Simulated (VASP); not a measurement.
CdTe (zinc blende): the LDA highest Γ mode (no LO-TO splitting) against the volume, with the cell scaled uniformly; LDA's own equilibrium is at 32.856 Å³/atom. VASP (PAW), 400 eV cut-off, 12×12×12 Γ-centred mesh, Gaussian smearing of 0.010 eV, potentials Cd Te.   Fit ln ω as a straight line in ln V.

```json
[
 {"V (Å³/atom)": "29.899", "ln(ω/cm⁻¹)": "5.1750"},
 {"V (Å³/atom)": "30.885", "ln(ω/cm⁻¹)": "5.1196"},
 {"V (Å³/atom)": "31.87", "ln(ω/cm⁻¹)": "5.0681"},
 {"V (Å³/atom)": "32.856", "ln(ω/cm⁻¹)": "5.0174"},
 {"V (Å³/atom)": "33.842", "ln(ω/cm⁻¹)": "4.9626"},
 {"V (Å³/atom)": "34.828", "ln(ω/cm⁻¹)": "4.9086"}
]
```

Problem. Fit the rows as the text says and predict the value at 28.913.

Solution. The slope is -1.74, a mode Grüneisen parameter of 1.74. The line misses the rows by up to 0.0041 and gives 5.2351 at 28.913. The run gave 5.2279, -0.0072 from the line.

Left out are failed runs and those whose mesh is unfit for this quantity.

The compound is CdTe in the zinc blende structure.
